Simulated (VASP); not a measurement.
Output of a VASP run:

**OSZICAR**
```
       N       E                     dE             d eps       ncg     rms          rms(c)
DAV:   1     0.133060719104E+03    0.13306E+03   -0.95782E+03  1728   0.141E+03
DAV:   2    -0.168527473069E+02   -0.14991E+03   -0.14189E+03  2068   0.373E+02
DAV:   3    -0.235521468421E+02   -0.66994E+01   -0.65504E+01  2384   0.767E+01
DAV:   4    -0.238330277235E+02   -0.28088E+00   -0.27876E+00  2364   0.140E+01
DAV:   5    -0.238377999537E+02   -0.47722E-02   -0.47717E-02  2340   0.171E+00    0.223E+01
DAV:   6    -0.204626585904E+02    0.33751E+01   -0.17615E+01  2108   0.338E+01    0.932E+00
DAV:   7    -0.203969803557E+02    0.65678E-01   -0.11624E+00  2244   0.863E+00    0.640E+00
DAV:   8    -0.203843826023E+02    0.12598E-01   -0.22839E-01  2020   0.427E+00    0.103E+00
DAV:   9    -0.203761908048E+02    0.81918E-02   -0.66822E-02  2216   0.165E+00    0.431E-01
DAV:  10    -0.203758364547E+02    0.35435E-03   -0.44431E-03  1964   0.749E-01    0.211E-01
DAV:  11    -0.203758239574E+02    0.12497E-04   -0.33551E-04  2036   0.205E-01    0.355E-02
DAV:  12    -0.203758200698E+02    0.38876E-05   -0.59021E-06  2300   0.270E-02    0.621E-03
DAV:  13    -0.203758202174E+02   -0.14756E-06   -0.29424E-07  1176   0.581E-03
   1 F= -.20375820E+02 E0= -.20376073E+02  d E =-.203758E+02
       N       E                     dE             d eps       ncg     rms          rms(c)
DAV:   1    -0.204523253778E+02   -0.76505E-01   -0.28789E+00  1748   0.202E+01    0.360E+00
DAV:   2    -0.203836664315E+02    0.68659E-01   -0.17807E-01  1776   0.509E+00    0.114E+00
DAV:   3    -0.203690158597E+02    0.14651E-01   -0.92709E-02  2500   0.281E+00    0.522E-01
DAV:   4    -0.203701663203E+02   -0.11505E-02   -0.15289E-03  2104   0.493E-01    0.287E-01
DAV:   5    -0.203713291029E+02   -0.11628E-02   -0.87074E-04  2732   0.176E-01    0.127E-01
DAV:   6    -0.203717118154E+02   -0.38271E-03   -0.61051E-04  2812   0.162E-01    0.203E-02
DAV:   7    -0.203717114913E+02    0.32413E-06   -0.55165E-06  1972   0.274E-02
   2 F= -.20371711E+02 E0= -.20371975E+02  d E =0.410873E-02
       N       E                     dE             d eps       ncg     rms          rms(c)
DAV:   1    -0.204118573093E+02   -0.40145E-01   -0.11881E+00  1740   0.129E+01    0.237E+00
DAV:   2    -0.203821572026E+02    0.29700E-01   -0.67057E-02  1756   0.315E+00    0.716E-01
DAV:   3    -0.203765523892E+02    0.56048E-02   -0.39734E-02  2492   0.180E+00    0.347E-01
DAV:   4    -0.203770961976E+02   -0.54381E-03   -0.65447E-04  2080   0.313E-01    0.195E-01
DAV:   5    -0.203776438097E+02   -0.54761E-03   -0.40994E-04  2708   0.122E-01    0.781E-02
DAV:   6    -0.203778145135E+02   -0.17070E-03   -0.24102E-04  2816   0.104E-01    0.124E-02
DAV:   7    -0.203778148073E+02   -0.29381E-06   -0.21592E-06  1852   0.170E-02
   3 F= -.20377815E+02 E0= -.20378072E+02  d E =-.199459E-02
```

**OUTCAR**
```
------------------------ aborting loop because EDIFF is reached ----------------------------------------
  FORCE on cell =-STRESS in cart. coord.  units (eV):
  Direction    XX          YY          ZZ          XY          YZ          ZX
  --------------------------------------------------------------------------------------
  Total       -0.0024577     -0.0024577     -0.0024577      0.0000000      0.0000000      0.0000000
  in kB       -0.1622761     -0.1622761     -0.1622761      0.0000000      0.0000000      0.0000000
  external PRESSURE =      -0.1622761 kB  Pullay stress =       0.0000000 kB
  volume of cell :       24.27
      direct lattice vectors                 reciprocal lattice vectors
     0.000000000  2.297844775  2.297844775    -0.217595203  0.217595203  0.217595203
     2.297844775 -0.000000000  2.297844775     0.217595203 -0.217595203  0.217595203
     2.297844775  2.297844775  0.000000000     0.217595203  0.217595203 -0.217595203
  FREE ENERGIE OF THE ION-ELECTRON SYSTEM (eV)
  ---------------------------------------------------
  free  energy   TOTEN  =       -20.3778148073 eV

  energy  without entropy=      -20.3785853455  energy(sigma->0) =      -20.37807165

 reached required accuracy - stopping structural energy minimisation
```
(Selected blocks of OUTCAR.)

File POSCAR:
```
ZrN
1
    0.0000000000     2.2900000000     2.2900000000
    2.2900000000     0.0000000000     2.2900000000
    2.2900000000     2.2900000000     0.0000000000
Zr N
1 1
Direct
  0.0000000000   0.0000000000   0.0000000000
  0.5000000000   0.5000000000   0.5000000000
```

Task: Reconstruct the remaining input files.

Result: This is not unique; one that fits is the input of the run itself, PBE GGA, plane waves, VASP's PBE PAW potentials (set 64).

### KPOINTS
```
kpoints
0
Gamma
 12 12 12
0 0 0
```

**INCAR**
```
ISMEAR=1
GGA=PE
SYSTEM=ZrN
IBRION=2
LCHARG=.False.
EDIFFG=-0.01   ! ionic stop
SIGMA=0.1
ALGO=Normal   ! blocked Davidson
LMAXMIX=4   ! l cut-off of mixed one-centre charges
NSW=60
LWAVE=.False.
ISIF=3
EDIFF=1E-6
LASPH=.True.   ! aspherical one-centre terms
LREAL=.False.
ENCUT=520
PREC=Accurate
NELM=100   ! most electronic steps
```

POTCAR, in this order: Zr_sv N (PBE.64 set). Program: vasp_std.

The compound is ZrN in the rock salt structure. This run relaxes it. Symmetry was kept, so distortions that lower it aren't found. The electron count is odd and the run is not spin-polarised, which forces a metal.
